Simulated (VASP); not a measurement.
# SrIr2 with r2SCAN: from relaxation to properties, part 2 of 6

Wanted: the relaxed cell of SrIr2 and its properties. The start is a computed cell from the Materials Project.

VASP 6.6.1; r2SCAN; plane waves and PAW (Sr_sv, Ir).

Still holding for the runs below: The k-mesh is coarse for a metal.

So far. Step 2 (Full relaxation (r2SCAN)): It ends with forces that vanish by symmetry and a pressure of 0.03 GPa.

## Step 3: Density, ELF and potential (r2SCAN)

The relaxed cell gets a fresh self-consistent run, on a basis set for its own volume, to fix the density and to check the remaining stress.

The input, INCAR:

```
SYSTEM = SrIr2
PREC = Accurate
ENCUT = 400
EDIFF = 1E-06
NELM = 100
ISMEAR = 1
SIGMA = 0.2
LREAL = .FALSE.
ALGO = Normal
METAGGA = R2SCAN
LASPH = .TRUE.
NBANDS = 34
LORBIT = 11
LWAVE = .FALSE.
LCHARG = .TRUE.
ISIF = 2
LELF = .TRUE.
LVHAR = .TRUE.
```

The input, POSCAR:

```
SrIr2
1.0
    0.0000000000      3.8544980170      3.8544980170
    3.8544980170      0.0000000000      3.8544980170
    3.8544980170      3.8544980170      0.0000000000
Sr Ir
2 4
Direct
    0.2500000000      0.2500000000      0.2500000000
    0.0000000000      0.0000000000      0.0000000000
    0.6250000000      0.1250000000      0.6250000000
    0.6250000000      0.6250000000      0.1250000000
    0.1250000000      0.6250000000      0.6250000000
    0.6250000000      0.6250000000      0.6250000000
```

The input, KPOINTS:

```
Automatic mesh
0
Gamma
6 6 6
0 0 0
```

Potentials, in the order of the species: Sr_sv and Ir (PBE family, release 64).

Command:

```
> mpirun -np 4 vasp_std
```

The program printed:

```text
[banner, memory and clock lines left out]
running    4 mpi-ranks, on    1 nodes
 distrk:  each k-point on    4 cores,    1 groups
 distr:  one band on    1 cores,    4 groups

 POSCAR found type information on POSCAR SrIr
 POSCAR found :  2 types and       6 ions
 [... a notice as in an earlier step ...]

 LDA part: xc-table for (None), standard interpolation
|                                                                             |
|           W    W    AA    RRRRR   N    N  II  N    N   GGGG   !!!           |
|           W    W   A  A   R    R  NN   N  II  NN   N  G    G  !!!           |
|           W    W  A    A  R    R  N N  N  II  N N  N  G       !!!           |
|           W WW W  AAAAAA  RRRRR   N  N N  II  N  N N  G  GGG   !            |
|           WW  WW  A    A  R   R   N   NN  II  N   NN  G    G                |
|           W    W  A    A  R    R  N    N  II  N    N   GGGG   !!!           |
|                                                                             |
|     The number of bands has been changed from the values supplied in        |
|     The orbitals not found in the WAVECAR file will be initialized with     |
|     random numbers, which is usually adequate. For correlated               |
|     calculations, however, you should redo the groundstate calculation.     |
|     I found NBANDS = 34. Now, NBANDS = 36.                                  |
|                                                                             |

 POSCAR, INCAR and KPOINTS ok, starting setup
 FFT: planning ... GRIDC
 FFT: planning ... GRID_SOFT
 FFT: planning ... GRID
 WAVECAR not read
 entering main loop
       N       E                     dE             d eps       ncg     rms          rms(c)
DAV:   1     0.273218527069E+03    0.27322E+03   -0.22633E+04  1152   0.127E+03
DAV:   2    -0.216588894979E+03   -0.48981E+03   -0.47160E+03  1164   0.420E+02
DAV:   3    -0.258058929229E+03   -0.41470E+02   -0.39388E+02  1780   0.105E+02
DAV:   4    -0.261249701159E+03   -0.31908E+01   -0.31648E+01  1896   0.253E+01
DAV:   5    -0.261297805770E+03   -0.48105E-01   -0.48046E-01  1604   0.273E+00    0.538E+01
DAV:   6    -0.242550783615E+03    0.18747E+02   -0.48914E+01  1924   0.406E+01    0.108E+01
DAV:   7    -0.241748707024E+03    0.80208E+00   -0.61512E+00  1812   0.148E+01    0.104E+01
DAV:   8    -0.241763428101E+03   -0.14721E-01   -0.87950E-01  1656   0.504E+00    0.563E+00
DAV:   9    -0.241713322740E+03    0.50105E-01   -0.28122E-01  1660   0.376E+00    0.121E+00
DAV:  10    -0.241716083605E+03   -0.27609E-02   -0.12489E-02  1780   0.641E-01    0.274E-01
DAV:  11    -0.241716376028E+03   -0.29242E-03   -0.87281E-04  1380   0.173E-01    0.725E-02
DAV:  12    -0.241716424064E+03   -0.48037E-04   -0.66242E-05  1656   0.458E-02    0.158E-02
DAV:  13    -0.241716427877E+03   -0.38129E-05   -0.59857E-06  1388   0.128E-02    0.729E-03
DAV:  14    -0.241716426983E+03    0.89464E-06   -0.68876E-07   764   0.695E-03
   1 F= -.24171643E+03 E0= -.24171397E+03  d E =-.737107E-02
```

It took 53 s on 4 MPI ranks of Intel Xeon Platinum 8259CL at 2.50GHz (Skylake/Cascade Lake), shared host; peak memory 0.6 GiB; 2.8 min of CPU time.

OUTCAR, selected parts (step 3):

```text
  LATTYP: Found a face centered cubic cell.
 ALAT       =     7.7089960340

 Found     16 irreducible k-points:

   k-points           NKPTS =     16   k-points in BZ     NKDIM =     16   number of bands    NBANDS=     36

   NELECT =      56.0000    total number of electrons

 E-fermi :   5.9217

 k-point     1 :       0.0000    0.0000    0.0000
  band No.  band energies     occupation
    ...
     22       5.6024      2.04643
     23       5.6024      2.04643
     24       5.6024      2.04643
     25       5.7245      2.04721
     26       5.7245      2.04721
     27       6.9396     -0.00000
     28       6.9396     -0.00000
     29       7.2049     -0.00000
     30       7.3819     -0.00000
     31       7.3819     -0.00000
    ...

 k-point     2 :       0.1667    0.0000    0.0000
  band No.  band energies     occupation
    ...
     22       5.2402      2.00002
     23       5.2402      2.00002
     24       5.5758      2.03455
     25       5.6568      2.06825
     26       5.6568      2.06825
     27       6.1049     -0.02809
     28       6.5772     -0.00004
     29       6.5772     -0.00004
     30       7.3763     -0.00000
     31       7.6349     -0.00000
    ...

  Total        0.0104920      0.0104920      0.0104920     -0.0000000      0.0000000      0.0000000
  in kB        0.1467700      0.1467700      0.1467700     -0.0000000      0.0000000      0.0000000
  external PRESSURE =       0.1467700 kB  Pullay stress =       0.0000000 kB

 POSITION                                       TOTAL-FORCE (eV/Angst)
 -----------------------------------------------------------------------------------
      1.92725      1.92725      1.92725        -0.000000     -0.000000      0.000000
      0.00000      0.00000      0.00000         0.000000      0.000000     -0.000000
      2.89087      4.81812      2.89087         0.000000     -0.000000     -0.000000
      2.89087      2.89087      4.81812         0.000000     -0.000000     -0.000000
      4.81812      2.89087      2.89087         0.000000     -0.000000     -0.000000
      4.81812      4.81812      4.81812         0.000000     -0.000000     -0.000000
 -----------------------------------------------------------------------------------
    total drift:                                0.000000      0.000000      0.000000

  FREE ENERGIE OF THE ION-ELECTRON SYSTEM (eV)
  ---------------------------------------------------
  free  energy   TOTEN  =      -241.7164269827 eV

  energy  without entropy=     -241.7090559130  energy(sigma->0) =     -241.71396996

 total charge
# of ion       s       p       d       tot
------------------------------------------
    1        2.033   5.878   0.312   8.223
    2        2.033   5.878   0.312   8.223
    3        0.740   0.485   7.027   8.252
    4        0.740   0.485   7.027   8.252
    5        0.740   0.485   7.027   8.252
    6        0.740   0.485   7.027   8.252
--------------------------------------------------
tot          7.026  13.696  28.732  49.454

[... 7 parts as in an earlier step ...]

[... 5 further parts left out ...]
```

Numbers from this step:

```
SCF cycles          : 14
bands               : 36
free energy (TOTEN) : -241.7164 eV
Fermi energy        : 5.922 eV
pressure            : 0.01468 GPa
```

Valence electrons inside each PAW sphere by angular momentum. Sphere charges, by row:

```
atom  s (e)  p (e)  d (e)  tot (e)
 Sr1  2.033  5.878  0.312    8.223
 Sr2  2.033  5.878  0.312    8.223
 Ir3   0.74  0.485  7.027    8.252
 Ir4   0.74  0.485  7.027    8.252
 Ir5   0.74  0.485  7.027    8.252
 Ir6   0.74  0.485  7.027    8.252
```

ELF in the ac plane of a cell with a along [110], b along [-110] and c along [001] of the cube at fractional y = 0.000, with atoms of Sr and Ir within 0.2 Å of it. It is the smooth field of the valence electrons, not physical close to the nuclei.

Ten even steps from '_' (0.01) to '@' (0.81), each cell a mean:
```
======--====--::::--==----============--==--::::::--==--======
========::......::....::--============--::....::....::--======
======--....++####++::..--==========--::..--**##**--..::--====
====--::..++@@@@@@@@++..::--========--..::%%@@@@@@##--..--====
====--..::%%@@####@@##::..--========::..++@@%%##%%@@++..::====
::::::__--%%@@####@@%%::..::::::::::....**@@%%##%%@@++....::::
....____..##@@@@@@@@##..____........____==@@@@@@@@@@==______..
**++::____--**##%%**::____::++****==..__..==##%%##==..__..--**
@@@@##::____..::::..____::##@@@@@@%%==____....::..______==@@@@
%%@@@@==__..::::::::..__==@@@@%%%%@@##..__..::::::......##@@%%
##@@@@==..::--====--::..==@@%%##%%@@##....--======--....##@@##
@@@@##::..--========--..::##@@@@@@@@++..::==========::..++@@@@
@@##--..::==========--::..--##@@%%++....--==========--..::**%%
--::..::--============--::..::--::....::==============::....--
..::------============------::....::----==============----::..
--==++==--------==------======--======--------==--------====--
====--....::--------::..::--========::....----------....::====
==--..______--====--______..--====::______..--==--..______::==
==--..______::====::______..--====::______..--==--..______::==
----::____::--====--::____::--------..__..--======--..__..----
----------============--------==--------==++==========--------
```
Columns run along a (10.9 Å), rows up along c (7.7 Å), edges of the conventional cell, whose origin can differ from the input's. Atoms in or near the plane, at fractional coordinates: Sr at (0.25, 0.75), Sr at (0.75, 0.75), Sr at (0.00, 0.50), Sr at (0.50, 0.50), Ir at (0.38, 0.13), Ir at (0.88, 0.13), Ir at (0.13, 0.13), Ir at (0.62, 0.13).

Electrostatic potential energy in the ac plane of a cell with a along [110], b along [-110] and c along [001] of the cube at fractional y = 0.000, with atoms of Sr and Ir within 0.2 Å of it. With pseudopotentials it is smooth inside the atoms' cores, unlike the true potential.

Ten even steps from '0' (-46 eV) to '9' (2 eV), each cell a mean:
```
9999999999999999999999999999999
9999999889999999999999989999999
9999987777899999999998777899999
9999976556799999999987555789999
9999875445789999999976434679999
9999875345789999999976434679999
9999876556789999999986555789999
7889987777899887788988777889887
5678999889998765678999888999876
4568999999998654467899999998764
3468999999998643457899999998754
4578999999998754567999999999765
6789999999999876678999999999876
8899999999999988899999999999998
9999999999999999999999999999999
9987789999877899997778999877799
9852247997422589963225898522369
9620015885100269840003797300048
8610015885000168830003797200048
9731137996311479852125898521268
9975578998755799986568999865689
```
Columns run along a (10.9 Å; values clipped at the 3rd and 97th percentile), rows up along c (7.7 Å), edges of the conventional cell, whose origin can differ from the input's. Atoms in or near the plane, at fractional coordinates: Sr at (0.25, 0.75), Sr at (0.75, 0.75), Sr at (0.00, 0.50), Sr at (0.50, 0.50), Ir at (0.38, 0.13), Ir at (0.88, 0.13), Ir at (0.13, 0.13), Ir at (0.62, 0.13).

Valence density in the ac plane of a cell with a along [110], b along [-110] and c along [001] of the cube at fractional y = 0.000, with atoms of Sr and Ir within 0.2 Å of it. It is the smooth field of the valence electrons, not physical close to the nuclei.

Ten even steps from '_' (0.1 e/Å³) to '@' (3.3 e/Å³), each cell a mean:
```
______________________________________________________________
______________________________________________________________
..__________..::::..__________..____________..::..____________
__________..==****==..____________________::++**++::__________
__________::**@@@@**::__________________..==%%@@%%==..________
__________::##@@@@**::__________________..==%%@@%%==..________
__________..==****==..____________________::++##++::__________
....________..::::..________......__________..::..__________..
++--..____________________..==++++::______________________::++
@@##--____________________--##@@%%++..__________________..++%%
@@%%--____________________--%%@@@@**..__________________..**@@
%%++::____________________::++%%##==..__________________..==##
--::________________________::----..__________..__________..--
______________________________________________________________
______________________________________________________________
____........________........________........______........____
__..--====--..____..--====--..____::====--::..__..::--====::__
..::==****==::....::==****==::....--++**++--......--++**++--..
..::==**##++::....::++##**==::....--++##**--......--**##++--..
__..--==++==::____::==++==--..__..::==++==--..__..--==++==::..
__....::::::..____..::::::....____..::::::..______..::::::..__
```
Columns run along a (10.9 Å), rows up along c (7.7 Å), edges of the conventional cell, whose origin can differ from the input's. Atoms in or near the plane, at fractional coordinates: Sr at (0.25, 0.75), Sr at (0.75, 0.75), Sr at (0.00, 0.50), Sr at (0.50, 0.50), Ir at (0.38, 0.13), Ir at (0.88, 0.13), Ir at (0.13, 0.13), Ir at (0.62, 0.13).

In this run the pressure is 0.01 GPa, small enough to go on.

(Part 2 of 6 ends here.)

[Lines on the potential files, build, host, timing and source positions are cut from VASP's logs without a mark.]

[Logs are printed without paths, hosts, clocks, repeated set-up lines and the standing remarks that a program may print on its own settings, such as how far it seeks lower states.]

[Hosts, paths, dates, database ids (printed as entryN), source tags and the programs' standing remarks are cut or masked in the printed files.]

[A measured line is paired with the nearest computed mode of its activity, which favours agreement.]

[In band tables of VASP the shares of atoms and orbitals are scaled to a sum of 1 inside the atoms' spheres.]
